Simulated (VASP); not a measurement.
Calculation: r2SCAN meta-GGA, VASP's PBE PAW potentials (set 64) (plane waves; VASP).

VASP input:

File KPOINTS:
```
kpoints
0
gamma
6 6 6
0 0 0
```

File POSCAR:
```
Mg2Ge
1.0
  0.0000000000   3.1753152788   3.1753152788
  3.1753152788   0.0000000000   3.1753152788
  3.1753152788   3.1753152788   0.0000000000
Mg Ge
2 1
Cart
  1.5876576394   1.5876576394   1.5876576394
  4.7629729182   4.7629729182   4.7629729182
  0.0000000000   0.0000000000   0.0000000000
```

INCAR:
```
! general
SYSTEM  = Mg2Ge
PREC    = Accurate
ENCUT   = 400   ! plane-wave cut-off (eV)
LREAL   = .False.   ! projection in real space or not
LASPH   = .True.   ! aspherical one-centre terms

! electronic loop
EDIFF   = 1E-6   ! SCF stop (eV)
NELM    = 100   ! most electronic steps
ALGO    = Normal   ! blocked Davidson
LMAXMIX = 4   ! l cut-off of mixed one-centre charges
LMIXTAU = .True.

! smearing
ISMEAR  = 0   ! Gaussian
SIGMA   = 0.05   ! width (eV)

! functional
METAGGA = R2SCAN

! ions
IBRION  = 2   ! conjugate gradients
NSW     = 60   ! most ionic steps
ISIF    = 3
EDIFFG  = -0.02   ! ionic stop

! output
LWAVE   = .False.
LCHARG  = .False.
```

POTCAR, in this order: Mg Ge_d (PBE.64 set). Program: vasp_std.

Task: What will the output report for the number of irreducible k-points (NKPTS), number of bands (NBANDS), largest plane-wave count, number of space-group operations, FFT grid (NGX, NGY, NGZ)?

Result: 
```yaml
number of irreducible k-points (NKPTS): 16
number of bands (NBANDS): 13
largest_plane_wave_count: 1211
number_of_space_group_operations: 48
FFT grid (NGX, NGY, NGZ): 30 × 30 × 30
```

The compound is Mg2Ge in the antifluorite structure. This run relaxes it. Symmetry was kept, so distortions that lower it aren't found. The start is the result of an earlier pass.
